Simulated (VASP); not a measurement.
# RbLuS2 (P1) in VASP: notebook

Runs on RbLuS2. Level: PBE. Tasks: single point, molecular dynamics.

Program: VASP 6.6.1. These are calculated values, not measurements. Logs are shortened: lines on timing, memory, paths and dates and some standing lists are left out, and cuts for length are marked.

### 1 The structure

The typed cell holds 4 atoms: a = 3.974 Å, b = 4.041 Å, c = 8.018 Å, α = 102.58°, β = 102.45°, γ = 58.68°.

The cell was built by a generator and needn't be a form met in nature.

### 2 Single point, PBE

INCAR reads:

```
SYSTEM = RbLuS2
ALGO = Normal ; EDIFF = 1E-7
ENCUT = 520 ; GGA = PE
ISIF = 2 ; ISMEAR = -1
LASPH = .TRUE. ; LCHARG = .TRUE.
LELF = .TRUE. ; LREAL = .FALSE.
LVHAR = .TRUE. ; LWAVE = .FALSE.
NBANDS = 31 ; NELM = 100
PREC = Accurate ; SIGMA = 0.1
```

KPOINTS reads:

```
k-points
0
G
  4 4 2
  0 0 0
```

POSCAR reads:

```
RbLuS2
1.0
    1.9302230000      3.4733600000      0.0765010000
   -1.9972730000      3.5120710000      0.0754880000
    0.0242820000     -2.1610960000      7.7212490000
Lu S Rb
1 2 1
Direct
    0.4879828170      0.5399796001      0.4921348666
    0.2523710875      0.2574155725      0.7294578342
    0.7380737618      0.7299591844      0.2860480811
    0.0321005054      0.0077325992      0.9868205987
```

Potentials or basis: VASP PAW PBE potentials, release 64 (Lu, S, Rb_sv).

On the command line:

```sh
cat potpaw_PBE.64/Lu/POTCAR potpaw_PBE.64/S/POTCAR potpaw_PBE.64/Rb_sv/POTCAR > POTCAR
mpirun -np 1 vasp_std > vasp.out
```

OUTCAR:

```text
SYSTEM = RbLuS2
   EDIFF = 1E-7
   ENCUT = 520
   GGA = PE
   ISIF = 2
   ISMEAR = -1
   LASPH = .TRUE.
   LREAL = .FALSE.
   NELM = 100
   PREC = Accurate

 ion  position               nearest neighbor table
   1  0.488  0.540  0.492-   3 2.52   3 2.87   2 2.91   2 2.94   2 3.00   3 3.07   4 4.34   4 4.46
                             4 4.50   4 4.57   4 4.61   4 4.63
   2  0.252  0.257  0.729-   1 2.91   1 2.94   4 2.94   1 3.00   4 3.08   4 3.13
   3  0.738  0.730  0.286-   1 2.52   1 2.87   1 3.07   4 3.14   4 3.20   4 3.48
   4  0.032  0.008  0.987-   2 2.94   2 3.08   2 3.13   3 3.14   3 3.20   3 3.48   1 4.34   1 4.46
                             1 4.50   1 4.57   1 4.61   1 4.63

  LATTYP: Found a triclinic cell.
 ALAT       =     4.0409702528
 B/A-ratio  =     0.9719662992
 C/A-ratio  =     1.9841813814
 COS(alpha) =     0.0059331165
 COS(beta)  =     0.2177603140
 COS(gamma) =     0.5027929055

  Lattice vectors:

 A1 = (   1.9972730000,  -3.5120710000,  -0.0754880000)
 A2 = (   3.9274960000,  -0.0387110000,   0.0010130000)
 A3 = (   0.0242820000,  -2.1610960000,   7.7212490000)

Analysis of symmetry for initial positions (statically):
=====================================================================
 Subroutine PRICEL returns:
 Original cell was already a primitive cell.

 Routine SETGRP: Setting up the symmetry group for a
 triclinic supercell.

 Subroutine GETGRP returns: Found  1 space group operations
 (whereof  1 operations were pure point group operations)
 out of a pool of  2 trial point group operations.

The static configuration has the point symmetry C_1 .

Analysis of symmetry for dynamics (positions and initial velocities):
=====================================================================
 Subroutine PRICEL returns:
 Original cell was already a primitive cell.

 Routine SETGRP: Setting up the symmetry group for a
 triclinic supercell.

 Subroutine GETGRP returns: Found  1 space group operations
 (whereof  1 operations were pure point group operations)
 out of a pool of  2 trial point group operations.

The dynamic configuration has the point symmetry C_1 .

 Subroutine INISYM returns: Found  1 space group operations
 (whereof  1 operations are pure point group operations),
 and found     1 'primitive' translations

----------------------------------------------------------------------------------------

                                     Primitive cell

  volume of cell :     106.5521

  direct lattice vectors                    reciprocal lattice vectors
     1.930223000  3.473360000  0.076501000     0.256031614  0.144748645  0.039708441
    -1.997273000  3.512071000  0.075488000    -0.253246986  0.139855262  0.039940428
     0.024282000 -2.161096000  7.721249000    -0.000060815 -0.002801465  0.128728816

  length of vectors
     3.974398435  4.040970253  8.018017938     0.296784632  0.292042408  0.128759310

  position of ions in fractional coordinates (direct lattice)
     0.487982817  0.539979600  0.492134867
     0.252371088  0.257415573  0.729457834
     0.738073762  0.729959184  0.286048081
     0.032100505  0.007732599  0.986820599

  ion indices of the primitive-cell ions
   primitive index   ion index
                 1           1
                 2           2
                 3           3
                 4           4

----------------------------------------------------------------------------------------

 KPOINTS: k-points

Automatic generation of k-mesh.
 Grid dimensions read from file:
 generate k-points for:    4    4    2

 Generating k-lattice:

  Cartesian coordinates                     Fractional coordinates (reciprocal lattice)
     0.064007904  0.036187161  0.009927110     0.250000000 -0.000000000  0.000000000
    -0.063311746  0.034963816  0.009985107    -0.000000000  0.250000000  0.000000000
    -0.000030407 -0.001400733  0.064364408    -0.000000000  0.000000000  0.500000000

  Length of vectors
     0.074196158  0.073010602  0.064379655

  Shift w.r.t. Gamma in fractional coordinates (k-lattice)
     0.000000000  0.000000000  0.000000000

 Subroutine IBZKPT returns following result:
 ===========================================

 Found     20 irreducible k-points:

 Following reciprocal coordinates:
            Coordinates               Weight
  0.000000  0.000000  0.000000      1.000000
  0.250000  0.000000  0.000000      2.000000
  0.500000  0.000000  0.000000      1.000000
 -0.000000  0.250000 -0.000000      2.000000
  0.250000  0.250000  0.000000      2.000000
  0.500000  0.250000  0.000000      2.000000
[... 12 lines left out ...]
  0.250000  0.500000  0.500000      2.000000
  0.500000  0.500000  0.500000      1.000000
   k-points           NKPTS =     20   k-points in BZ     NKDIM =     20   number of bands    NBANDS=     31
   number of dos      NEDOS =    301   number of ions     NIONS =      4
   total plane-waves  NPLWV =  54000
   dimension x,y,z NGX =    30 NGY =   30 NGZ =   60
   dimension x,y,z NGXF=    60 NGYF=   60 NGZF=  120
   ions per type =               1   2   1
   NGX,Y,Z   is equivalent  to a cutoff of  12.55, 12.34, 12.44 a.u.
   NGXF,Y,Z  is equivalent  to a cutoff of  25.10, 24.68, 24.88 a.u.
 SYSTEM =  RbLuS2
   PREC   = accura    normal or accurate (medium, high low for compatibility)
   ISTART =      0    job   : 0-new  1-cont  2-samecut
   ICHARG =      2    charge: 1-file 2-atom 10-const
   ISPIN  =      1    spin polarized calculation?
   LNONCOLLINEAR =      F non collinear calculations
   LSORBIT =      F    spin-orbit coupling
   LASPH  =      T    aspherical Exc in radial PAW
   ENCUT  =  520.0 eV  38.22 Ry    6.18 a.u.   7.39  7.51 14.91*2*pi/ulx,y,z
   NELM   =    100;   NELMIN=  2; NELMDL= -5     # of ELM steps
   EDIFF  = 0.1E-06   stopping-criterion for ELM
   LREAL  =      F    real-space projection
   EDIFFG = 0.1E-05   stopping-criterion for IOM
   NSW    =      0    number of steps for IOM
   IBRION =     -1    ionic relax: 0-MD 1-quasi-New 2-CG
   NFREE  =      0    steps in history (QN), initial steepest desc. (CG)
   ISIF   =      2    stress and relaxation
   ISYM   =      2    0-nonsym 1-usesym 2-fastsym
   POTIM  = 0.5000    time-step for ionic-motion
   TEBEG  =    0.0;   TEEND  =   0.0 temperature during run
   PSTRESS=    0.0 pullay stress
   NELECT =      46.0000    total number of electrons
   NUPDOWN=      -1.0000    fix difference up-down
   EMIN   =  10.00;   EMAX   =-10.00  energy-range for DOS
   EFERMI =   0.00;   METHOD = LEGACY
   ISMEAR =    -1;   SIGMA  =   0.10  broadening in eV -4-tet -1-fermi 0-gaus
   EFERMI_NEDOS =   21; number of points for ismear=-14 and -15
   IALGO  =     38    algorithm
   IMIX   =      4    mixing-type and parameters
     AMIX     =   0.40;   BMIX     =  1.00
     AMIX_MAG =   1.60;   BMIX_MAG =  1.00
  volume/ion in A,a.u.               =      26.64       179.76
  Fermi-wavevector in a.u.,A,eV,Ry     =   1.237295  2.338149 20.829159  1.530900
  Thomas-Fermi vector in A             =   2.371868
   LORBIT       =      0    0 simple, 1 ext, 2 COOP (PROOUT), +10 PAW based schemes
   GGA     = PE    functional components
   LHFCALC =     F    Hartree Fock is set to
   AEXX    =    0.0000 exact exchange contribution
   IVDW    =     0    specifies the selected vdW correction
   LEPSILON=     F    determine dielectric tensor
   LRPA    =     F    only Hartree local field effects (RPA)
 non-spin polarized calculation
  energy-cutoff  :      520.00
  volume of cell :      106.55
 maximum number of plane-waves:      2889
 NGX is ok and might be reduce to    30
   NGX = 15   NGY = 15   NGZ = 29

 number of electron      46.0000000 magnetization

 Free energy of the ion-electron system (eV)
  ---------------------------------------------------
  ext. energy  EPLUGINS =         0.00000000
  ---------------------------------------------------
  free energy    TOTEN  =       -20.03731088 eV

  energy without entropy =      -20.03727489  energy(sigma->0) =      -20.03729288

 E-fermi :   2.6355     XC(G=0):  -9.2138

 val. band max:        1.7715845522   @ k =   0.0000   0.0000   0.0000
 cond. band min:       3.4581123410   @ k =   0.5000   0.5000   0.0000
 fundamental gap:      1.6865277887
 Fermi energy:         2.6355356235

 k-point     1 :       0.0000    0.0000    0.0000
  band No.  band energies     occupation
      1     -54.0013      2.00000
      2     -24.6547      2.00000
      3     -24.6251      2.00000
      4     -24.5665      2.00000
      5     -23.8807      2.00000
      6      -9.9343      2.00000
[... 23 lines left out ...]
     30       7.3426      0.00000
     31       7.9051      0.00000

 k-point     2 :       0.2500    0.0000    0.0000
  band No.  band energies     occupation
      1     -53.9999      2.00000
      2     -24.6944      2.00000
      3     -24.6202      2.00000
      4     -24.5854      2.00000
      5     -23.8451      2.00000
      6      -9.7317      2.00000
[... 23 lines left out ...]
     30       7.8139      0.00000
     31       8.5167      0.00000

 k-point     3 :       0.5000    0.0000    0.0000
  band No.  band energies     occupation
      1     -53.9985      2.00000
      2     -24.7385      2.00000
      3     -24.6225      2.00000
      4     -24.5920      2.00000
      5     -23.8091      2.00000
      6      -9.6645      2.00000
[... 23 lines left out ...]
     30       8.0717      0.00000
     31       8.3257      0.00000

 k-point     4 :      -0.0000    0.2500   -0.0000
  band No.  band energies     occupation
      1     -54.0001      2.00000
      2     -24.6975      2.00000
      3     -24.6184      2.00000
      4     -24.5787      2.00000
      5     -23.8477      2.00000
      6      -9.7509      2.00000
[... 23 lines left out ...]
     30       7.7318      0.00000
     31       8.5272      0.00000

 k-point     5 :       0.2500    0.2500    0.0000
  band No.  band energies     occupation
      1     -54.0001      2.00000
      2     -24.6643      2.00000
      3     -24.6310      2.00000
      4     -24.5996      2.00000
      5     -23.8499      2.00000
      6      -9.7760      2.00000
[... 23 lines left out ...]
     30       7.4321      0.00000
     31       8.5598      0.00000
[... 406 lines left out ...]
     30       8.1596      0.00000
     31       8.7100      0.00000

 k-point    18 :      -0.0000    0.5000    0.5000
  band No.  band energies     occupation
      1     -53.9989      2.00000
      2     -24.7413      2.00000
      3     -24.6139      2.00000
      4     -24.5871      2.00000
      5     -23.8144      2.00000
      6      -9.6096      2.00000
[... 23 lines left out ...]
     30       7.7399      0.00000
     31       8.0460      0.00000

 k-point    19 :       0.2500    0.5000    0.5000
  band No.  band energies     occupation
      1     -53.9989      2.00000
      2     -24.7080      2.00000
      3     -24.6372      2.00000
      4     -24.5978      2.00000
      5     -23.8166      2.00000
      6      -9.5388      2.00000
[... 23 lines left out ...]
     30       8.0841      0.00000
     31       8.4803      0.00000

 k-point    20 :       0.5000    0.5000    0.5000
  band No.  band energies     occupation
      1     -53.9990      2.00000
      2     -24.6752      2.00000
      3     -24.6689      2.00000
      4     -24.5988      2.00000
      5     -23.8187      2.00000
      6      -9.6589      2.00000
[... 23 lines left out ...]
     30       7.7962      0.00000
     31       8.4318      0.00000

------------------------ aborting loop because EDIFF is reached ----------------------------------------

  FORCE on cell =-STRESS in cart. coord.  units (eV):
  Direction    XX          YY          ZZ          XY          YZ          ZX
  --------------------------------------------------------------------------------------
  -------------------------------------------------------------------------------------
  Total        0.2026151      0.1799861     -2.3125016      0.2566863     -2.6045708      0.0265203
  in kB        3.0466345      2.7063711    -34.7720687      3.8596784    -39.1637836      0.3987740
  external PRESSURE =      -9.6730211 kB  Pullay stress =       0.0000000 kB

 VOLUME and BASIS-vectors are now :
 -----------------------------------------------------------------------------
  energy-cutoff  :      520.00
  volume of cell :      106.55
      direct lattice vectors                 reciprocal lattice vectors
     1.930223000  3.473360000  0.076501000     0.256031614  0.144748645  0.039708441
    -1.997273000  3.512071000  0.075488000    -0.253246986  0.139855262  0.039940428
     0.024282000 -2.161096000  7.721249000    -0.000060815 -0.002801465  0.128728816

 POSITION                                       TOTAL-FORCE (eV/Angst)
 -----------------------------------------------------------------------------------
     -0.12462      2.52784      3.87799         0.014380     -0.788259      1.271742
     -0.00928      0.20421      5.67106         0.014587     -0.027392     -2.726441
     -0.02633      4.50909      2.32021         0.055756      1.236059      1.056935
      0.07048     -1.99396      7.62253        -0.084723     -0.420408      0.397764
 -----------------------------------------------------------------------------------
    total drift:                                0.000885     -0.000297      0.000130

  FREE ENERGIE OF THE ION-ELECTRON SYSTEM (eV)
  ---------------------------------------------------
  free  energy   TOTEN  =       -20.0373108792 eV

  energy  without entropy=      -20.0372748902  energy(sigma->0) =      -20.03729288
```

Run time: 65 s. Hardware: 1 thread of Intel Xeon Platinum 8488C (Sapphire Rapids), shared host; peak memory 0.25 GiB.

Results:

```yaml
Free_energy: -20.0373 eV
Pressure: -1.0 GPa
Largest_force: 2.727 eV/Å
Band_gap_on_the_k_mesh: 1.69 eV, indirect (least direct gap 2.24 eV)
```

Forces on the atoms (eV/Å):
```
Lu   0.014 -0.788  1.272
S    0.015 -0.027 -2.726
S    0.056  1.236  1.057
Rb  -0.085 -0.420  0.398
```

Stress tensor (GPa, compression positive):
```
 0.30  0.39  0.04
 0.39  0.27 -3.92
 0.04 -3.92 -3.48
```

Caveat: the k mesh is coarse (spacing up to 0.47 Å⁻¹), so the values aren't converged; spin-orbit coupling is left out, which moves the levels of the heavy elements; forces of over 1 eV/Å show positions far from the minimum, so gaps and moduli don't describe the material at rest.

(Continued in part 2 of 3.)
